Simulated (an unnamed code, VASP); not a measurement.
## GeSe2: VASP beside the unnamed code

Wanted: the spread between two codes on one cell, functional and k mesh. The cell is taken from a series of runs on this material, whose earlier steps may have relaxed, scaled, displaced or heated it; both programs get it as it stands.

Program: the unnamed code. Level of theory: plane waves, with VASP 6.6.1 beside it; PBE. Results are calculated unless marked as measured.

### Step 1. Starting point

The cell holds 3 atoms: 1 Ge and 2 Se. Cell: a = 3.534 Å, b = 3.561 Å, c = 30.460 Å, α = 90.0°, β = 90.0°, γ = 119.8°. Vacuum lies along c.

### Step 2. VASP: zone-centre phonons, PBE

Second derivatives magnify differences that forces hide, and they need a tight electronic threshold.

Lines of VASP's logs that name or quote its potential files are left out.

INCAR reads:

```
SYSTEM = GeSe2
PREC = Accurate
ENCUT = 500
EDIFF = 1E-08
NELM = 120
ISMEAR = 1
SIGMA = 0.2
LREAL = .FALSE.
ALGO = Normal
GGA = PE
NBANDS = 19
LORBIT = 11
LWAVE = .FALSE.
LCHARG = .FALSE.
ISIF = 2
IBRION = 8
LASPH = .TRUE.
GGA_COMPAT = .FALSE.
NELMDL = -8
KPAR = 2
```

POSCAR reads:

```
GeSe2
1.0
    3.5341328992      0.0000000000      0.0000000000
   -1.7670664496      3.0912553598      0.0000000000
    0.0000000000      0.0000000000     30.4600000000
Ge Se
1 2
Direct
    0.3334832645      0.6669665289      0.3282994091
    0.6665917012      0.3331834022      0.3835290895
    0.6665917012      0.3331834022      0.2730697288
```

KPOINTS reads:

```
Automatic mesh
0
Gamma
15 15 1
0 0 0
```

Potentials, in the order of the species: Ge_d and Se (PBE family, release 64).

Launch:

```console
$ mpirun -np 2 vasp_std
```

Numbers of over 12 decimals in the logs are rounded to 6 here.

The program printed:

```text
[banner, memory and clock lines left out]
running    2 mpi-ranks, on    1 nodes
 distrk:  each k-point on    1 cores,    2 groups
 distr:  one band on    1 cores,    1 groups

 POSCAR found type information on POSCAR GeSe
 POSCAR found :  2 types and       3 ions
 LDA part: xc-table for (Slater+PW92), standard interpolation
 POSCAR, INCAR and KPOINTS ok, starting setup
 FFT: planning ... GRIDC
 FFT: planning ... GRID_SOFT
 FFT: planning ... GRID
 WAVECAR not read
 entering main loop
       N       E                     dE             d eps       ncg     rms          rms(c)
DAV:   1     0.180003858143E+03    0.18000E+03   -0.10791E+04  2736   0.119E+03
DAV:   2     0.124056195373E+02   -0.16760E+03   -0.16294E+03  3361   0.231E+02
DAV:   3    -0.103581630024E+02   -0.22764E+02   -0.22623E+02  3176   0.103E+02
DAV:   4    -0.111439816828E+02   -0.78582E+00   -0.78203E+00  3264   0.242E+01
DAV:   5    -0.111778039157E+02   -0.33822E-01   -0.33817E-01  3663   0.470E+00
DAV:   6    -0.111781368229E+02   -0.33291E-03   -0.33290E-03  3418   0.419E-01
DAV:   7    -0.111781575707E+02   -0.20748E-04   -0.20748E-04  3769   0.998E-02
DAV:   8    -0.111781579238E+02   -0.35312E-06   -0.35283E-06  3441   0.109E-02    0.424E+00
DAV:   9    -0.110427628171E+02    0.13540E+00   -0.30731E-01  3581   0.578E+00    0.264E+00
DAV:  10    -0.110245055895E+02    0.18257E-01   -0.11893E-01  2621   0.177E+00    0.304E-01
DAV:  11    -0.110244295934E+02    0.75996E-04   -0.94764E-03  2805   0.813E-01    0.184E-01
DAV:  12    -0.110244285628E+02    0.10306E-05   -0.70145E-04  2907   0.174E-01    0.726E-02
DAV:  13    -0.110244717214E+02   -0.43159E-04   -0.25253E-04  3056   0.102E-01    0.255E-02
DAV:  14    -0.110245117780E+02   -0.40057E-04   -0.51730E-05  2662   0.503E-02    0.115E-02
[...]
DAV:  21    -0.110246551946E+02   -0.18657E-05   -0.17600E-08  2728   0.891E-04    0.275E-04
DAV:  22    -0.110246565615E+02   -0.13668E-05   -0.19005E-08  2475   0.429E-04    0.122E-04
DAV:  23    -0.110246570149E+02   -0.45341E-06   -0.95959E-09  2619   0.390E-04    0.125E-04
DAV:  24    -0.110246574310E+02   -0.41615E-06   -0.20792E-09  2245   0.209E-04    0.333E-05
DAV:  25    -0.110246575690E+02   -0.13801E-06    0.88203E-10  2615   0.152E-04    0.565E-05
DAV:  26    -0.110246576564E+02   -0.87404E-07    0.11836E-09  2388   0.109E-04    0.142E-05
DAV:  27    -0.110246576669E+02   -0.10494E-07    0.17804E-09  2155   0.515E-05    0.734E-06
DAV:  28    -0.110246576710E+02   -0.40727E-08    0.18002E-09  1927   0.374E-05
   1 F= -.11024658E+02 E0= -.11026841E+02  d E =0.654944E-02
 Linear response reoptimize wavefunctions to high precision
DAV:   1    -0.110246576722E+02   -0.11837E-08    0.18131E-09  2272   0.245E-05
DAV:   2    -0.110246576722E+02   -0.29104E-10    0.18242E-09  1591   0.148E-05
DAV:   3    -0.110246576722E+02    0.21828E-10    0.18208E-09  1510   0.113E-05
 Linear response DOF=           6
 Linear response progress:
  Degree of freedom:   1/  6
       N       E                     dE             d eps       ncg     rms          rms(c)
RMM:   1    -0.183414179754E+00   -0.18341E+00    0.65941E+00  4867   0.537E+01
RMM:   2    -0.189313646723E+00   -0.58995E-02   -0.10052E-02  7982   0.736E-01    0.521E-02
RMM:   3    -0.189248819327E+00    0.64827E-04   -0.60827E-04  8420   0.216E-01    0.321E-02
RMM:   4    -0.188980295509E+00    0.26852E-03   -0.78893E-05  8520   0.910E-02    0.322E-03
RMM:   5    -0.188984263060E+00   -0.39676E-05   -0.12347E-05  9122   0.346E-02    0.173E-03
RMM:   6    -0.188995137065E+00   -0.10874E-04   -0.20256E-06  9238   0.136E-02    0.529E-04
RMM:   7    -0.188998621547E+00   -0.34845E-05   -0.56880E-07  9315   0.510E-03    0.230E-04
RMM:   8    -0.188999077842E+00   -0.45629E-06   -0.27267E-07  9231   0.228E-03    0.373E-05
RMM:   9    -0.188999391142E+00   -0.31330E-06   -0.24750E-07  9530   0.928E-04    0.253E-05
RMM:  10    -0.188999483218E+00   -0.92075E-07   -0.12335E-07  9372   0.440E-04    0.657E-06
RMM:  11    -0.188999567263E+00   -0.84045E-07   -0.10382E-07  9738   0.213E-04    0.495E-06
RMM:  12    -0.188999633090E+00   -0.65828E-07   -0.46888E-08  9795   0.111E-04    0.173E-06
RMM:  13    -0.188999604486E+00    0.28605E-07   -0.27070E-08  9221   0.601E-05    0.273E-06
RMM:  14    -0.188999630784E+00   -0.26299E-07   -0.12178E-08  9112   0.347E-05    0.675E-07
RMM:  15    -0.188999627980E+00    0.28045E-08   -0.86823E-10  6761   0.212E-05    0.123E-06
 first order change of Fermi-energy  -0.12546E-04
 force on displaced ion       1 direction 1 :  -3.108   0.001   0.000
 Linear response progress:
  Degree of freedom:   2/  6
       N       E                     dE             d eps       ncg     rms          rms(c)
RMM:   1    -0.183512155528E+00   -0.18351E+00    0.65704E+00  2755   0.536E+01
RMM:   2    -0.189441691730E+00   -0.59295E-02   -0.10134E-02  4506   0.740E-01    0.521E-02
RMM:   3    -0.189382286306E+00    0.59405E-04   -0.63322E-04  4742   0.218E-01    0.320E-02
RMM:   4    -0.189116154742E+00    0.26613E-03   -0.85471E-05  4849   0.919E-02    0.337E-03
RMM:   5    -0.189117277322E+00   -0.11226E-05   -0.15584E-05  5215   0.355E-02    0.175E-03
RMM:   6    -0.189127248443E+00   -0.99711E-05   -0.26047E-06  5270   0.138E-02    0.554E-04
RMM:   7    -0.189131139069E+00   -0.38906E-05   -0.84978E-07  5253   0.514E-03    0.225E-04
[...]
RMM:  14    -0.189131923328E+00    0.63047E-10   -0.21539E-08  5214   0.301E-05    0.693E-07
 first order change of Fermi-energy  -0.17084E-01
 force on displaced ion       1 direction 2 :   0.000  -3.036   0.000
 Linear response progress:
  Degree of freedom:   3/  6
       N       E                     dE             d eps       ncg     rms          rms(c)
RMM:   1    -0.209970514581E+00   -0.20997E+00    0.63186E+00  2766   0.545E+01
RMM:   2    -0.215704347192E+00   -0.57338E-02   -0.11692E-02  4461   0.759E-01    0.104E-01
RMM:   3    -0.215446415443E+00    0.25793E-03   -0.81254E-04  4780   0.247E-01    0.729E-02
RMM:   4    -0.215269439158E+00    0.17698E-03   -0.22664E-04  4940   0.110E-01    0.400E-02
RMM:   5    -0.215059444077E+00    0.21000E-03   -0.69134E-05  4951   0.642E-02    0.874E-03
RMM:   6    -0.215072274443E+00   -0.12830E-04   -0.10393E-05  5375   0.220E-02    0.367E-03
RMM:   7    -0.215106300834E+00   -0.34026E-04   -0.20713E-06  5169   0.862E-03    0.915E-04
RMM:   8    -0.215106626713E+00   -0.32588E-06   -0.27368E-07  5182   0.404E-03    0.426E-04
RMM:   9    -0.215108915025E+00   -0.22883E-05   -0.25866E-07  5316   0.194E-03    0.130E-04
RMM:  10    -0.215110188056E+00   -0.12730E-05   -0.21278E-07  5255   0.109E-03    0.755E-05
RMM:  11    -0.215110027232E+00    0.16082E-06   -0.19481E-07  5177   0.626E-04    0.544E-05
RMM:  12    -0.215110245369E+00   -0.21814E-06   -0.24403E-07  5266   0.455E-04    0.219E-05
RMM:  13    -0.215110001798E+00    0.24357E-06   -0.12905E-07  5263   0.257E-04    0.167E-05
RMM:  14    -0.215110085066E+00   -0.83268E-07   -0.14053E-07  5467   0.178E-04    0.770E-06
RMM:  15    -0.215110159958E+00   -0.74892E-07   -0.40915E-08  5387   0.126E-04    0.464E-06
RMM:  16    -0.215110210243E+00   -0.50285E-07   -0.35682E-08  5389   0.785E-05    0.185E-06
RMM:  17    -0.215110219622E+00   -0.93789E-08   -0.89933E-09  5346   0.519E-05    0.991E-07
 first order change of Fermi-energy   0.92233E-03
 force on displaced ion       1 direction 3 :  -0.000  -0.007  -5.400
 Linear response progress:
  Degree of freedom:   4/  6
       N       E                     dE             d eps       ncg     rms          rms(c)
RMM:   1    -0.743573037354E-01   -0.74357E-01    0.46141E-02  9588   0.127E+00
RMM:   2    -0.742143796265E-01    0.14292E-03   -0.37645E-03  7500   0.324E-01    0.859E-02
RMM:   3    -0.744454299105E-01   -0.23105E-03   -0.15521E-04  7767   0.726E-02    0.457E-02
RMM:   4    -0.747565192862E-01   -0.31109E-03   -0.49487E-05  8507   0.417E-02    0.635E-03
RMM:   5    -0.747631821102E-01   -0.66628E-05   -0.18320E-06  8845   0.880E-03    0.209E-03
RMM:   6    -0.747608080371E-01    0.23741E-05   -0.14058E-07  8823   0.251E-03    0.959E-04
RMM:   7    -0.747629763311E-01   -0.21683E-05    0.22667E-07  8797   0.937E-04    0.623E-04
RMM:   8    -0.747664112362E-01   -0.34349E-05    0.98730E-08  8751   0.591E-04    0.114E-04
RMM:   9    -0.747670788133E-01   -0.66758E-06    0.72562E-08  9086   0.175E-04    0.438E-05
RMM:  10    -0.747669678544E-01    0.11096E-06    0.46355E-08  8818   0.799E-05    0.925E-06
RMM:  11    -0.747670243622E-01   -0.56508E-07    0.15065E-08  9497   0.253E-05    0.538E-06
RMM:  12    -0.747670715137E-01   -0.47152E-07    0.17072E-08  8700   0.121E-05    0.937E-07
RMM:  13    -0.747670719161E-01   -0.40235E-09    0.21181E-08  7532   0.436E-06    0.412E-07
 first order change of Fermi-energy  -0.41600E-04
 force on displaced ion       2 direction 1 :   0.419   0.007   0.001
 Linear response progress:
  Degree of freedom:   5/  6
       N       E                     dE             d eps       ncg     rms          rms(c)
RMM:   1    -0.747147845710E-01   -0.74715E-01    0.45826E-02  5429   0.128E+00
RMM:   2    -0.744901325762E-01    0.22465E-03   -0.38550E-03  4274   0.328E-01    0.864E-02
RMM:   3    -0.747214702198E-01   -0.23134E-03   -0.15264E-04  4393   0.721E-02    0.459E-02
RMM:   4    -0.750327323353E-01   -0.31126E-03   -0.50797E-05  4880   0.417E-02    0.722E-03
RMM:   5    -0.750375842735E-01   -0.48519E-05   -0.23020E-06  4907   0.863E-03    0.475E-03
RMM:   6    -0.750381063887E-01   -0.52212E-06   -0.74472E-07  4894   0.490E-03    0.122E-03
RMM:   7    -0.750388820163E-01   -0.77563E-06   -0.36689E-08  5042   0.121E-03    0.539E-04
RMM:   8    -0.750439559405E-01   -0.50739E-05   -0.39936E-08  4913   0.685E-04    0.901E-05
RMM:   9    -0.750442380079E-01   -0.28207E-06   -0.91879E-09  5051   0.180E-04    0.342E-05
RMM:  10    -0.750441237402E-01    0.11427E-06   -0.19877E-09  4940   0.827E-05    0.928E-06
RMM:  11    -0.750441683389E-01   -0.44599E-07   -0.22756E-09  5134   0.243E-05    0.457E-06
RMM:  12    -0.750442124730E-01   -0.44134E-07   -0.17634E-09  4980   0.142E-05    0.118E-06
RMM:  13    -0.750442201670E-01   -0.76940E-08   -0.21173E-09  4843   0.579E-06    0.909E-07
 first order change of Fermi-energy   0.85620E-02
 force on displaced ion       2 direction 2 :  -0.000   0.481   0.052
 Linear response progress:
  Degree of freedom:   6/  6
       N       E                     dE             d eps       ncg     rms          rms(c)
RMM:   1    -0.121942371638E+00   -0.12194E+00    0.58411E-02  5070   0.149E+00
RMM:   2    -0.120054999866E+00    0.18874E-02   -0.60642E-03  4563   0.363E-01    0.906E-02
RMM:   3    -0.120059605928E+00   -0.46061E-05   -0.16939E-04  4714   0.707E-02    0.537E-02
RMM:   4    -0.120072502772E+00   -0.12897E-04   -0.94967E-05  4736   0.377E-02    0.374E-02
RMM:   5    -0.120071213798E+00    0.12890E-05   -0.23614E-05  4855   0.227E-02    0.769E-03
RMM:   6    -0.120087400946E+00   -0.16187E-04   -0.81223E-07  4612   0.710E-03    0.270E-03
RMM:   7    -0.120089208844E+00   -0.18079E-05   -0.24706E-07  4899   0.314E-03    0.528E-04
RMM:   8    -0.120089292083E+00   -0.83239E-07   -0.31758E-08  4660   0.158E-03    0.312E-04
RMM:   9    -0.120091123655E+00   -0.18316E-05   -0.65778E-08  5000   0.964E-04    0.152E-04
RMM:  10    -0.120092652155E+00   -0.15285E-05   -0.37884E-08  4748   0.647E-04    0.962E-05
RMM:  11    -0.120093656140E+00   -0.10040E-05   -0.48880E-08  5024   0.424E-04    0.625E-05
RMM:  12    -0.120093995966E+00   -0.33983E-06   -0.44188E-08  4854   0.291E-04    0.289E-05
RMM:  13    -0.120094059591E+00   -0.63626E-07   -0.67868E-08  5186   0.144E-04    0.166E-05
RMM:  14    -0.120094062389E+00   -0.27978E-08   -0.36410E-08  5259   0.944E-05    0.761E-06
 first order change of Fermi-energy  -0.18143E+00
 force on displaced ion       2 direction 3 :  -0.000   0.045  -6.249
 Linear response finished
```

From OUTCAR (step 2):

```text
ion  position               nearest neighbor table
   1  0.333  0.667  0.328-   3 2.65   3 2.65   2 2.65   2 2.65   3 2.66   2 2.66
   2  0.667  0.333  0.384-   1 2.65   1 2.65   1 2.66
   3  0.667  0.333  0.273-   1 2.65   1 2.65   1 2.66

  LATTYP: Found a base centered orthorhombic cell.
 ALAT       =     3.5341328992
 B/A-ratio  =     1.7493713157
 C/A-ratio  =     8.6188043486

 Subroutine GETGRP returns: Found  4 space group operations
 (whereof  2 operations were pure point group operations)

The static configuration has the point symmetry C_1h.
 The point group associated with its full space group is C_2v.

 Found     64 irreducible k-points:

   k-points           NKPTS =     64   k-points in BZ     NKDIM =     64   number of bands    NBANDS=     19

   dimension x,y,z NGX =    28 NGY =   28 NGZ =  224
   dimension x,y,z NGXF=    56 NGYF=   56 NGZF=  448

   ENCUT  =  500.0 eV  36.75 Ry    6.06 a.u.   6.44  6.49 55.54*2*pi/ulx,y,z

   NELECT =      26.0000    total number of electrons

 k-points in reciprocal lattice and weights: Automatic mesh
   0.00000000  0.00000000  0.00000000       0.004
   0.06666667  0.00000000  0.00000000       0.018
   0.13333333  0.00000000  0.00000000       0.018
   0.20000000  0.00000000  0.00000000       0.018
   0.26666667  0.00000000  0.00000000       0.018
   0.33333333  0.00000000  0.00000000       0.018
   0.40000000  0.00000000  0.00000000       0.018
   0.46666667  0.00000000  0.00000000       0.018
   0.00000000  0.06666667  0.00000000       0.009
[...]
0.00000000  0.46666667  0.00000000       0.009
   0.06666667  0.46666667  0.00000000       0.009

 average (electrostatic) potential at core
       1 -83.2136       2 -61.7472       3 -61.7472

  Total       -0.1153235     -0.4132508      0.0354470      0.0000000      0.0000000      0.0000000
  in kB       -0.5552399     -1.9896495      0.1706641      0.0000000      0.0000000      0.0000000
  external PRESSURE =      -0.7914085 kB  Pullay stress =       0.0000000 kB

  energy-cutoff  :      500.00
  volume of cell :      332.77
      direct lattice vectors                 reciprocal lattice vectors
     3.534132899  0.000000000  0.000000000     0.282954837  0.161746586  0.000000000
    -1.767066450  3.091255360  0.000000000     0.000000000  0.323493171  0.000000000
     0.000000000  0.000000000 30.460000000     0.000000000  0.000000000  0.032829941

 POSITION                                       TOTAL-FORCE (eV/Angst)
 -----------------------------------------------------------------------------------
      0.00000      2.06176     10.00000         0.000000      0.000723      0.000000
      1.76707      1.02995     11.68230         0.000000     -0.000361      0.015606
      1.76707      1.02995      8.31770         0.000000     -0.000361     -0.015606
 -----------------------------------------------------------------------------------
    total drift:                               -0.000002      0.000604     -0.000171

 Eigenvectors and eigenvalues of the dynamical matrix
 ----------------------------------------------------

   1 f  =    5.494631 THz    34.523786 2PiTHz  183.281168 cm-1    22.723958 meV
             X         Y         Z           dx          dy          dz
      0.000000  2.061764 10.000000    -0.000000   -0.018792    0.000000
      1.767066  1.029955 11.682296     0.000000    0.009223   -0.706922
      1.767066  1.029955  8.317704     0.000000    0.009223    0.706922

   2 f  =    5.165173 THz    32.453741 2PiTHz  172.291636 cm-1    21.361431 meV
             X         Y         Z           dx          dy          dz
      0.000000  2.061764 10.000000    -0.000000   -0.000000    0.825392
      1.767066  1.029955 11.682296     0.000000    0.003660   -0.399188
      1.767066  1.029955  8.317704     0.000000   -0.003660   -0.399188

   3 f  =    3.917314 THz    24.613212 2PiTHz  130.667540 cm-1    16.200703 meV
             X         Y         Z           dx          dy          dz
      0.000000  2.061764 10.000000    -0.825662    0.000000   -0.000000
      1.767066  1.029955 11.682296     0.398925   -0.000000    0.000000
      1.767066  1.029955  8.317704     0.398925   -0.000000    0.000000

   4 f  =    3.858880 THz    24.246061 2PiTHz  128.718394 cm-1    15.959040 meV
             X         Y         Z           dx          dy          dz
      0.000000  2.061764 10.000000     0.000000    0.828039   -0.000000
      1.767066  1.029955 11.682296    -0.000000   -0.396124   -0.016174
      1.767066  1.029955  8.317704    -0.000000   -0.396124    0.016174

   5 f/i=    0.004282 THz     0.026906 2PiTHz    0.142840 cm-1     0.017710 meV
             X         Y         Z           dx          dy          dz
      0.000000  2.061764 10.000000     0.000000    0.560356    0.000000
      1.767066  1.029955 11.682296     0.000000    0.585662    0.000193
      1.767066  1.029955  8.317704     0.000000    0.585662   -0.000193

   6 f/i=    0.013948 THz     0.087639 2PiTHz    0.465261 cm-1     0.057685 meV
             X         Y         Z           dx          dy          dz
      0.000000  2.061764 10.000000     0.564165   -0.000000    0.000000
      1.767066  1.029955 11.682296     0.583831   -0.000000    0.000000
      1.767066  1.029955  8.317704     0.583831   -0.000000    0.000000

   7 f/i=    0.020739 THz     0.130306 2PiTHz    0.691772 cm-1     0.085769 meV
             X         Y         Z           dx          dy          dz
      0.000000  2.061764 10.000000     0.000000    0.000000   -0.564543
      1.767066  1.029955 11.682296     0.000000   -0.000278   -0.583649
      1.767066  1.029955  8.317704     0.000000    0.000278   -0.583649

   8 f/i=    2.734576 THz    17.181848 2PiTHz   91.215639 cm-1    11.309293 meV
             X         Y         Z           dx          dy          dz
      0.000000  2.061764 10.000000    -0.000000    0.000000   -0.000000
      1.767066  1.029955 11.682296    -0.707107   -0.000000    0.000000
      1.767066  1.029955  8.317704     0.707107    0.000000   -0.000000

   9 f/i=    2.767111 THz    17.386274 2PiTHz   92.300904 cm-1    11.443848 meV
             X         Y         Z           dx          dy          dz
      0.000000  2.061764 10.000000    -0.000000   -0.000000    0.004494
      1.767066  1.029955 11.682296     0.000000   -0.707097   -0.001837
      1.767066  1.029955  8.317704    -0.000000    0.707097   -0.001837

 ELASTIC MODULI CONTR FROM IONIC RELAXATION (kBar)
 Direction    XX          YY          ZZ          XY          YZ          ZX
 --------------------------------------------------------------------------------
 XX         -11.4626     -9.4898    -53.5836      0.0000      0.0000      0.0000
 YY          -9.4898     -9.1449    -48.5463     -0.0000     -0.0000     -0.0000
 ZZ         -53.5836    -48.5463   -264.0780      0.0000      0.0000      0.0000
 XY           0.0000     -0.0000      0.0000     -0.0560     -0.0000     -0.0000
 YZ           0.0000     -0.0000      0.0000     -0.0000     -0.0068     -0.0000
 ZX           0.0000     -0.0000      0.0000     -0.0000     -0.0000      0.0000
 --------------------------------------------------------------------------------
```

[end of part 1 of 2]

[Lines on the potential files, build, host, timing and source positions are cut from VASP's logs without a mark.]

[Logs are printed without paths, hosts, clocks, repeated set-up lines and the standing remarks that a program may print on its own settings, such as how far it seeks lower states.]

[Hosts, paths, dates, database ids (printed as entryN), source tags and the programs' standing remarks are cut or masked in the printed files.]

[VASP runs that did not converge can be left out without a line of their own.]
